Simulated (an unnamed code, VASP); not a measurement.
# Te2W (2H-WTe2 bilayer, 2H (AA')): VASP beside the unnamed code, part 2 of 2

Aim: how closely do two programs agree when they are given the same cell, functional and k mesh? Of the first pair: The structure shown is the start of the unnamed-code relaxation below; VASP solves that cell, so the two are compared at the walk's first step.

VASP 6.6.1 and the unnamed code.

So far: The starting structure; the unnamed code: relaxation, PBEsol with D3(BJ).

### 3. VASP: single point, PBEsol with D3(BJ), start cell, pair 1

Level of this step: PBEsol with D3(BJ), no spin polarisation; plane waves and PAW (Te, W) (VASP).

The same cell, functional, mesh and smearing now go to VASP, with its own data sets.

Lines of VASP's logs that name or quote its potential files are left out.

INCAR

```
SYSTEM = Te2W
PREC = Accurate
ENCUT = 520
EDIFF = 1E-06
NELM = 120
ISMEAR = -1
SIGMA = 0.05
LREAL = .FALSE.
ALGO = Normal
GGA = PS
IVDW = 12
NBANDS = 24
LASPH = .TRUE.
LORBIT = 11
LWAVE = .FALSE.
LCHARG = .FALSE.
ISIF = 2
LDIPOL = .TRUE.
IDIPOL = 3
DIPOL = 0.5 0.5 0.5
LVHAR = .TRUE.
GGA_COMPAT = .FALSE.
EFERMI = MIDGAP
NELMDL = -8
KPAR = 2
```

POSCAR

```
Te2W
1.0
    3.5500000000      0.0000000000      0.0000000000
   -1.7750000000      3.0743900000      0.0000000000
    0.0000000000      0.0000000000     53.5672640000
Te W
4 2
Direct
    0.3333332791      0.6666665582      0.3948306936
    0.3333332791      0.6666665582      0.4691976055
    0.0000000000      0.0000000000      0.5308023945
    0.0000000000      0.0000000000      0.6051693064
    0.0000000000      0.0000000000      0.4320141495
    0.3333332791      0.6666665582      0.5679858505
```

KPOINTS

```
Automatic mesh
0
Gamma
12 12 1
0 0 0
```

The projector-augmented-wave data sets are Te and W (PBE family, release 64).

Run with:

```console
$ mpirun -np 2 vasp_std
```

Numbers of over 12 decimals in the logs are rounded to 6 here.

The log of the run:

```text
[banner, memory and clock lines left out]
running    2 mpi-ranks, on    1 nodes
 distrk:  each k-point on    1 cores,    2 groups
 distr:  one band on    1 cores,    1 groups

 POSCAR found type information on POSCAR TeW
 POSCAR found :  2 types and       6 ions
|                                                                             |
|               ----> ADVICE to this user running VASP <----                  |
|                                                                             |
|     You enforced a specific xc type in the INCAR file but a different       |
|     [... a line on the potential file left out ...]
|     I HOPE YOU KNOW WHAT YOU ARE DOING!                                     |
|                                                                             |

 LDA part: xc-table for (Slater+PW92), standard interpolation
|                                                                             |
|           W    W    AA    RRRRR   N    N  II  N    N   GGGG   !!!           |
|           W    W   A  A   R    R  NN   N  II  NN   N  G    G  !!!           |
|           W    W  A    A  R    R  N N  N  II  N N  N  G       !!!           |
|           W WW W  AAAAAA  RRRRR   N  N N  II  N  N N  G  GGG   !            |
|           WW  WW  A    A  R   R   N   NN  II  N   NN  G    G                |
|           W    W  A    A  R    R  N    N  II  N    N   GGGG   !!!           |
|                                                                             |
|     One of the lattice vectors is very long (>50 A), but AMIN is rather     |
|     large. This can spoil convergence since charge sloshing might occur     |
|     along the long lattice vector. If problems with convergence are         |
|     observed, try to decrease AMIN to a smaller value (e.g. 0.01).          |
|     Note: This warning only applies if the self-consistency cycle is        |
|     used.                                                                   |
|                                                                             |

 POSCAR, INCAR and KPOINTS ok, starting setup
 FFT: planning ... GRIDC
 FFT: planning ... GRID_SOFT
 FFT: planning ... GRID
 WAVECAR not read
 entering main loop
       N       E                     dE             d eps       ncg     rms          rms(c)
DAV:   1     0.241872646721E+03    0.24187E+03   -0.10716E+04   936   0.104E+03
DAV:   2    -0.929731483184E+01   -0.25117E+03   -0.24101E+03  1472   0.175E+02
DAV:   3    -0.416482575588E+02   -0.32351E+02   -0.31944E+02  1192   0.718E+01
DAV:   4    -0.431613050790E+02   -0.15130E+01   -0.15051E+01  1480   0.182E+01
DAV:   5    -0.431923804601E+02   -0.31075E-01   -0.31001E-01  1304   0.293E+00
DAV:   6    -0.431934744822E+02   -0.10940E-02   -0.10929E-02  1496   0.445E-01
DAV:   7    -0.431935033697E+02   -0.28888E-04   -0.28874E-04  1328   0.797E-02
DAV:   8    -0.431935047049E+02   -0.13352E-05   -0.13338E-05  1376   0.127E-02    0.231E+01
DAV:   9    -0.418928848771E+02    0.13006E+01   -0.10368E+01  1312   0.129E+01    0.108E+01
DAV:  10    -0.419368569595E+02   -0.43972E-01   -0.13020E+01  1280   0.146E+01    0.801E+00
DAV:  11    -0.412126445343E+02    0.72421E+00   -0.22030E+00  1240   0.696E+00    0.201E+00
DAV:  12    -0.411839250572E+02    0.28719E-01   -0.50411E-01  1288   0.282E+00    0.918E-01
DAV:  13    -0.411791891409E+02    0.47359E-02   -0.43133E-02  1264   0.106E+00    0.314E-01
DAV:  14    -0.411789521785E+02    0.23696E-03   -0.15376E-03  1248   0.219E-01    0.179E-01
[...]
DAV:  23    -0.411790588284E+02   -0.29894E-04   -0.92450E-07   728   0.462E-03    0.402E-03
DAV:  24    -0.411790706460E+02   -0.11818E-04   -0.29910E-07   720   0.258E-03    0.307E-03
DAV:  25    -0.411790781812E+02   -0.75352E-05   -0.19593E-07   696   0.205E-03    0.205E-03
DAV:  26    -0.411790860498E+02   -0.78686E-05   -0.25163E-07   736   0.183E-03    0.100E-03
DAV:  27    -0.411790885192E+02   -0.24695E-05   -0.39561E-08   608   0.867E-04    0.682E-04
DAV:  28    -0.411790909734E+02   -0.24542E-05   -0.72669E-08   648   0.106E-03    0.634E-04
DAV:  29    -0.411790920294E+02   -0.10560E-05   -0.26610E-08   576   0.706E-04    0.497E-04
DAV:  30    -0.411790923556E+02   -0.32617E-06   -0.79524E-09   552   0.408E-04
   1 F= -.43642112E+02 E0= -.43642075E+02  d E =-.748523E-04
```

Hardware: 2 MPI ranks of Intel Xeon 6975P-C (Granite Rapids), shared host.

Parts of OUTCAR (step 3):

```text
ion  position               nearest neighbor table
   1  0.333  0.667  0.395-   5 2.86   5 2.86   5 2.86
   2  0.333  0.667  0.469-   5 2.86   5 2.86   5 2.86
   3  0.000  0.000  0.531-   6 2.86   6 2.86   6 2.86
   4  0.000  0.000  0.605-   6 2.86   6 2.86   6 2.86
   5  0.000  0.000  0.432-   1 2.86   2 2.86   1 2.86   1 2.86   2 2.86   2 2.86
   6  0.333  0.667  0.568-   4 2.86   3 2.86   4 2.86   4 2.86   3 2.86   3 2.86

  LATTYP: Found a hexagonal cell.
 ALAT       =     3.5500000000
 C/A-ratio  =    15.0893701408

 Subroutine GETGRP returns: Found 12 space group operations
 (whereof  6 operations were pure point group operations)

The static configuration has the point symmetry C_3v.
 The point group associated with its full space group is D_3d.

 Found     19 irreducible k-points:

   k-points           NKPTS =     19   k-points in BZ     NKDIM =     19   number of bands    NBANDS=     24

   dimension x,y,z NGX =    28 NGY =   28 NGZ =  400
   dimension x,y,z NGXF=    56 NGYF=   56 NGZF=  800

   ENCUT  =  520.0 eV  38.22 Ry    6.18 a.u.   6.60  6.60 99.60*2*pi/ulx,y,z

   NELECT =      36.0000    total number of electrons

 k-points in reciprocal lattice and weights: Automatic mesh
   0.00000000  0.00000000  0.00000000       0.007
   0.08333333  0.00000000  0.00000000       0.042
   0.16666667  0.00000000  0.00000000       0.042
   0.25000000  0.00000000  0.00000000       0.042
   0.33333333  0.00000000  0.00000000       0.042
   0.41666667  0.00000000  0.00000000       0.042
   0.50000000  0.00000000  0.00000000       0.021
   0.08333333  0.08333333  0.00000000       0.042
   0.16666667  0.08333333  0.00000000       0.083
[...]
0.33333333  0.25000000  0.00000000       0.083
   0.33333333  0.33333333  0.00000000       0.014

 dipolmoment           0.000000      0.000000      0.000000 electrons x Angstroem

 average (electrostatic) potential at core
       1 -95.6266       2 -95.6502       3 -95.6502       4 -95.6266       5 -47.1858
       6 -47.1858

 E-fermi :  -1.1899

 k-point     1 :       0.0000    0.0000    0.0000
  band No.  band energies     occupation
    ...
     14      -2.0765      2.00000
     15      -2.0765      2.00000
     16      -2.0523      2.00000
     17      -2.0523      2.00000
     18      -1.9428      2.00000
     19       1.2040      0.00000
     20       1.2040      0.00000
     21       1.3293      0.00000
     22       1.3293      0.00000
     23       1.3550      0.00000
    ...

 k-point     2 :       0.0833    0.0000    0.0000
  band No.  band energies     occupation
    ...
     14      -2.2326      2.00000
     15      -2.2163      2.00000
     16      -2.1868      2.00000
     17      -2.1683      2.00000
     18      -1.9227      2.00000
     19       0.7802      0.00000
     20       0.8292      0.00000
     21       0.8808      0.00000
     22       0.9581      0.00000
     23       1.0779      0.00000
    ...

 k-point     3 :       0.1667    0.0000    0.0000
  band No.  band energies     occupation
    ...
     14      -2.5181      2.00000
     15      -2.5055      2.00000
     16      -2.4830      2.00000
     17      -2.4605      2.00000
     18      -2.1463      2.00000
     19      -0.0715      0.00000
     20       0.1020      0.00000
     21       0.4275      0.00000
     22       0.5572      0.00000
     23       0.6880      0.00000
    ...

 Edisp (eV)   -2.46302

  Total     -11.41533   -11.41533   -20.55229     0.00000     0.00000     0.00000
  in kB     -31.28329   -31.28329   -56.32277     0.00000     0.00000     0.00000
  external pressure =      -39.63 kB  Pullay stress =        0.00 kB

  energy-cutoff  :      520.00
  volume of cell :      584.64
      direct lattice vectors                 reciprocal lattice vectors
     3.550000000  0.000000000  0.000000000     0.281690141  0.162633888  0.000000000
    -1.775000000  3.074390000  0.000000000     0.000000000  0.325267777  0.000000000
     0.000000000  0.000000000 53.567264000     0.000000000  0.000000000  0.018668118

 POSITION                                       TOTAL-FORCE (eV/Angst)
 -----------------------------------------------------------------------------------
      0.00000      2.04959     21.15000        -0.000000      0.000000      2.482719
      0.00000      2.04959     25.13363         0.000000     -0.000000     -2.248279
      0.00000      0.00000     28.43363        -0.000000      0.000000      2.248279
      0.00000      0.00000     32.41726         0.000000     -0.000000     -2.482719
      0.00000      0.00000     23.14182         0.000000      0.000000     -0.003896
      0.00000      2.04959     30.42545        -0.000000     -0.000000      0.003896
 -----------------------------------------------------------------------------------
    total drift:                               -0.000000      0.000212      0.000010

  FREE ENERGIE OF THE ION-ELECTRON SYSTEM (eV)
  ---------------------------------------------------
  free  energy   TOTEN  =       -43.6421122080 eV

  energy  without entropy=      -43.6420373557  energy(sigma->0) =      -43.64207478

 vacuum level on the upper side and lower side of the slab         2.981         2.981

 total charge
# of ion       s       p       d       tot
------------------------------------------
    1        1.385   1.921   0.050   3.356
    2        1.387   1.911   0.053   3.352
    3        1.387   1.911   0.053   3.352
    4        1.385   1.921   0.050   3.356
    5        0.460   0.422   3.936   4.818
    6        0.460   0.422   3.936   4.818
--------------------------------------------------
tot          6.464   8.509   8.078  23.051

[... 3 further parts left out ...]
```

This run has no spin polarisation, so a moment on W, if there is one, isn't seen. The data set W keeps the semicore shell frozen, which is cheaper and a little less accurate.

### 4. Comparison

Known differences besides the potentials themselves: the unnamed code cuts the interaction across the vacuum, VASP repeats the sheet with a dipole correction (LDIPOL); the data sets hold 92 valence electrons in the unnamed code (on its default PAW (the set named soft_2) files) and 36 in VASP; the cutoff is 420 eV in the unnamed code and 520 eV in VASP; the unnamed code makes its cores anew for this functional, VASP keeps those of its PBE data sets. Total energies have different zeros and are not compared.

Forces (eV/Å; atoms numbered as in POSCAR):

```
atom       unnamed x, y, z          VASP x, y, z
 Te1   0.000, 0.000, 2.422   0.000, 0.000, 2.483
 Te2  0.000, 0.000, -2.190  0.000, 0.000, -2.248
 Te3   0.000, 0.000, 2.190   0.000, 0.000, 2.248
 Te4  0.000, 0.000, -2.422  0.000, 0.000, -2.483
  W5  0.000, 0.000, -0.003  0.000, 0.000, -0.004
  W6   0.000, 0.000, 0.003   0.000, 0.000, 0.004
```

The forces differ by 28 meV/Å r.m.s., which is 2.5 % of the r.m.s. force of 1.116 eV/Å (both taken over all components). Where the cell holds vacuum, a pressure given here is an average over it and none of the material.

### 5. The unnamed code: relaxation, PBEsol with D3(BJ)

This run makes the geometry at which the two programs are then compared.

The structure compared here is the end of the unnamed-code relaxation.

This is the run of step 2 again, met here at its other cell.

### 6. VASP: single point, PBEsol with D3(BJ), relaxed cell, pair 2

The same cell, functional, mesh and smearing now go to VASP, with its own data sets.

INCAR is that of step 3.

POSCAR

```
Te2W
1.0
    3.4433906198      0.0000000000      0.0000000000
   -1.7216953099      2.9820637519      0.0000000000
    0.0000000000      0.0000000000     53.5672636854
Te W
4 2
Direct
    0.3333333333      0.6666666667      0.4035279952
    0.3333333333      0.6666666667      0.4716676182
    0.0000000000      0.0000000000      0.5283323818
    0.0000000000      0.0000000000      0.5964720048
    0.0000000000      0.0000000000      0.4375701774
    0.3333333333      0.6666666667      0.5624298226
```

KPOINTS is that of step 3.

Run with:

```console
$ mpirun -np 2 vasp_std
```

The log of the run:

```text
[banner, memory and clock lines left out]
running    2 mpi-ranks, on    1 nodes
[...]
[... a notice as in an earlier step ...]

 LDA part: xc-table for (Slater+PW92), standard interpolation
 [... a notice as in an earlier step ...]

 POSCAR, INCAR and KPOINTS ok, starting setup
[...]
entering main loop
       N       E                     dE             d eps       ncg     rms          rms(c)
DAV:   1     0.266889060809E+03    0.26689E+03   -0.10936E+04   928   0.105E+03
DAV:   2    -0.837411296468E+01   -0.27526E+03   -0.26467E+03  1472   0.186E+02
DAV:   3    -0.421541415019E+02   -0.33780E+02   -0.33360E+02  1192   0.754E+01
DAV:   4    -0.436523805464E+02   -0.14982E+01   -0.14902E+01  1488   0.190E+01
[...]
DAV:  26    -0.422015190987E+02   -0.38480E-05   -0.50523E-08   608   0.794E-04    0.112E-03
DAV:  27    -0.422015227762E+02   -0.36775E-05   -0.10534E-07   640   0.938E-04    0.426E-04
DAV:  28    -0.422015232780E+02   -0.50174E-06   -0.15678E-08   528   0.638E-04
   1 F= -.44993530E+02 E0= -.44993524E+02  d E =-.122613E-04
```

Parts of OUTCAR (step 6):

```text
 Edisp (eV)   -2.79201

  Total      -0.28773    -0.28773    -0.30078     0.00000     0.00000     0.00000
  in kB      -0.83811    -0.83811    -0.87612     0.00000     0.00000     0.00000
  external pressure =       -0.85 kB  Pullay stress =        0.00 kB

 POSITION                                       TOTAL-FORCE (eV/Angst)
 -----------------------------------------------------------------------------------
     -0.00000      1.98804     21.61589        -0.000000     -0.000000      0.040757
     -0.00000      1.98804     25.26594        -0.000000     -0.000000     -0.037832
      0.00000      0.00000     28.30132        -0.000000      0.000000      0.037832
      0.00000      0.00000     31.95137         0.000000      0.000000     -0.040757
      0.00000      0.00000     23.43944         0.000000      0.000000     -0.003590
     -0.00000      1.98804     30.12783         0.000000      0.000000      0.003590
 -----------------------------------------------------------------------------------
    total drift:                                0.000000     -0.000000     -0.000029

  FREE ENERGIE OF THE ION-ELECTRON SYSTEM (eV)
  ---------------------------------------------------
  free  energy   TOTEN  =       -44.9935304935 eV

  energy  without entropy=      -44.9935182321  energy(sigma->0) =      -44.99352436

[... 1 part as in an earlier step ...]

[... 2 further parts left out ...]
[key lines of the parts left out:]
E-fermi :  -0.9380
```

### 7. Side by side

What differs besides the data sets and the points named for the pairs above, as far as they apply: the data sets hold 92 valence electrons in the unnamed code (on its default PAW (the set named soft_2) files) and 36 in VASP. Total energies have different zeros and are not compared.

The two programs side by side:

```
              quantity  unnamed  VASP  difference
gap on the k mesh (eV)   0.918  0.908      +0.010
```

The largest component of a force difference here is 41 meV/Å. A gap on the mesh is an upper bound, since the band edges may lie between its points; neither run holds spin-orbit coupling, which can move the band edges of a compound of W. Where the cell holds vacuum, a pressure given here is an average over it and none of the material.

### 8. What came out

```yaml
r_m_s_force_difference_single_point_pbesol_with_d3_bj_start_cell_pair_1: 2.5 % of the r.m.s. force
r_m_s_force_difference_single_point_pbesol_with_d3_bj_relaxed_cell_pair_2: 18 meV/Å
```

The r.m.s. force difference is 18 meV/Å (single point, PBEsol with D3(BJ), relaxed cell, pair 2), beyond the 12 meV/Å picked in this series as the mark of a large difference. The data sets hold unlike numbers of valence electrons (92 in the unnamed code and 36 in VASP), so part of the differences may come from the potentials. What causes the difference of the single point, PBEsol with D3(BJ), relaxed cell, pair 2 pair stays open here. How closely two codes agree says nothing of how well the functional describes the real material.

[Lines on the potential files, build, host, timing and source positions are cut from VASP's logs without a mark.]

[Logs are printed without paths, hosts, clocks, repeated set-up lines and the standing remarks that a program may print on its own settings, such as how far it seeks lower states.]

[Hosts, paths, dates, database ids (printed as entryN), source tags and the programs' standing remarks are cut or masked in the printed files.]

[VASP runs that did not converge can be left out without a line of their own.]
